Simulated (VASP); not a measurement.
A VASP calculation is set up with these files.

### POSCAR
```
ZrS2
1
    1.8300000000    -3.1696530000     0.0000000000
    1.8300000000     3.1696530000     0.0000000000
    0.0000000000     0.0000000000     5.8200000000
Zr S
1 2
Direct
  0.0248995865   0.0406741840   0.0000000000
  0.3333330000   0.6666670000   0.2500000000
  0.6666670000   0.3333330000   0.7500000000
```

File KPOINTS:
```
Automatic mesh
0
Gamma
6 6 4
0 0 0
```

**INCAR**
```
SYSTEM = ZrS2
PREC = Accurate
ENCUT = 400
EDIFF = 1E-6
NELM = 100
ALGO = Normal
LREAL = .FALSE.
LASPH = .TRUE.
ISMEAR = 0
SIGMA = 0.05
GGA = PE
LMAXMIX = 4
LWAVE = .FALSE.
LCHARG = .FALSE.
ISIF = 2
IBRION = 2
NSW = 2
EDIFFG = -0.01
```

POTCAR, in this order: Zr_sv S (PBE.64 set). Program: vasp_std.

The resulting files:

standard output:
```
 POSCAR found type information on POSCAR ZrS
 POSCAR found :  2 types and       3 ions
 Reading from existing POTCAR
 Reading from existing POTCAR
 LDA part: xc-table for (Slater+PW92), standard interpolation
 POSCAR, INCAR and KPOINTS ok, starting setup
 WAVECAR not read
 entering main loop
       N       E                     dE             d eps       ncg     rms          rms(c)
DAV:   1     0.141856782247E+03    0.14186E+03   -0.10505E+04  2448   0.113E+03
DAV:   2    -0.153260794183E+02   -0.15718E+03   -0.15542E+03  3200   0.286E+02
DAV:   3    -0.233378116427E+02   -0.80117E+01   -0.80020E+01  4504   0.594E+01
DAV:   4    -0.234351560482E+02   -0.97344E-01   -0.97331E-01  3248   0.657E+00
DAV:   5    -0.234375646210E+02   -0.24086E-02   -0.24085E-02  4016   0.814E-01    0.169E+01
DAV:   6    -0.214109132270E+02    0.20267E+01   -0.86512E+00  2968   0.164E+01    0.851E+00
DAV:   7    -0.213538488106E+02    0.57064E-01   -0.63676E-01  3688   0.482E+00    0.383E+00
DAV:   8    -0.213591823840E+02   -0.53336E-02   -0.83473E-02  3520   0.197E+00    0.775E-01
DAV:   9    -0.213599553698E+02   -0.77299E-03   -0.10234E-02  3304   0.728E-01    0.446E-01
DAV:  10    -0.213602601970E+02   -0.30483E-03   -0.17271E-03  3608   0.319E-01    0.177E-01
DAV:  11    -0.213602219821E+02    0.38215E-04   -0.17110E-04  3312   0.886E-02    0.509E-02
DAV:  12    -0.213602514235E+02   -0.29441E-04   -0.68466E-05  3048   0.561E-02    0.287E-02
DAV:  13    -0.213602503492E+02    0.10743E-05   -0.28747E-06  2832   0.101E-02    0.158E-02
DAV:  14    -0.213602506689E+02   -0.31968E-06   -0.18443E-06  3096   0.801E-03
   1 F= -.21360251E+02 E0= -.21360251E+02  d E =-.213603E+02
 curvature:   0.00 expect dE= 0.000E+00 dE for cont linesearch  0.000E+00
 trial: gam= 0.00000 g(F)=  0.164E-01 g(S)=  0.000E+00 ort = 0.000E+00 (trialstep = 0.100E+01)
 search vector abs. value=  0.164E-01
 bond charge predicted
       N       E                     dE             d eps       ncg     rms          rms(c)
DAV:   1    -0.213673901813E+02   -0.71398E-02   -0.21291E+00  2432   0.142E+01    0.459E-01
DAV:   2    -0.213734161910E+02   -0.60260E-02   -0.65321E-02  3448   0.234E+00    0.218E-01
DAV:   3    -0.213732359389E+02    0.18025E-03   -0.85950E-04  3592   0.221E-01    0.147E-01
DAV:   4    -0.213731971705E+02    0.38768E-04   -0.51530E-04  3568   0.135E-01    0.342E-02
DAV:   5    -0.213732022670E+02   -0.50965E-05   -0.47833E-05  3264   0.475E-02    0.262E-02
DAV:   6    -0.213732029974E+02   -0.73038E-06   -0.15231E-06  2880   0.102E-02
   2 F= -.21373203E+02 E0= -.21373203E+02  d E =-.129523E-01
 trial-energy change:   -0.012952  1 .order   -0.013064   -0.016384   -0.009744
 step:   3.1498(harm=  2.4674)  dis= 0.04114  next Energy=   -21.382569 (dE=-0.223E-01)
```

OUTCAR:
```
------------------------ aborting loop because EDIFF is reached ----------------------------------------
  FORCE on cell =-STRESS in cart. coord.  units (eV):
  Direction    XX          YY          ZZ          XY          YZ          ZX
  --------------------------------------------------------------------------------------
  Total        0.6333472      0.6156001      0.8070579      0.0048169      0.0334672      0.0289605
  in kB       15.0292274     14.6080919     19.1513536      0.1143054      0.7941709      0.6872291
  external PRESSURE =      16.2628910 kB  Pullay stress =       0.0000000 kB
  volume of cell :       67.52
      direct lattice vectors                 reciprocal lattice vectors
     1.830000000 -3.169653000  0.000000000     0.273224044 -0.157745974  0.000000000
     1.830000000  3.169653000  0.000000000     0.273224044  0.157745974  0.000000000
     0.000000000  0.000000000  5.820000000     0.000000000  0.000000000  0.171821306
 POSITION                                       TOTAL-FORCE (eV/Angst)
 -----------------------------------------------------------------------------------
      0.09951      0.04146      5.81848        -0.272827     -0.113388      0.031144
      1.84306      1.06360      1.45864         0.144688      0.066620     -0.037128
      1.83743     -1.05507      4.36288         0.128140      0.046768      0.005984
 -----------------------------------------------------------------------------------
    total drift:                               -0.000740     -0.000304      0.000047
  FREE ENERGIE OF THE ION-ELECTRON SYSTEM (eV)
  ---------------------------------------------------
  free  energy   TOTEN  =       -21.3732029974 eV

  energy  without entropy=      -21.3732029974  energy(sigma->0) =      -21.37320300
```
(Selected blocks of OUTCAR.)

Q: Read input and log: which fault does this run have?
A. one atom is typed twice, on or next to the same site
B. NBANDS is too small to hold all electrons
C. NSW is too small for the relaxation to finish
D. selective dynamics freezes every atom

A: C, NSW is too small for the relaxation to finish. The run did not converge; its last values are not results. Against the sound run, the energy per atom (σ→0) rises by 0.005 eV/atom; the pressure decreases by 0.10 GPa; the largest force rises by 0.288 eV/Å; the band gap goes up by 0.05 eV.

To mend it, set NSW = 40.

The mended run (PBE GGA, plane waves, VASP's PBE PAW potentials (set 64)) converges, and its OSZICAR ends with
```
   8 F= -.21387230E+02 E0= -.21387230E+02  d E =-.617460E-04
```

The compound is ZrS2 in the 1T layered structure. In the starting cell atoms are displaced from their ideal sites.
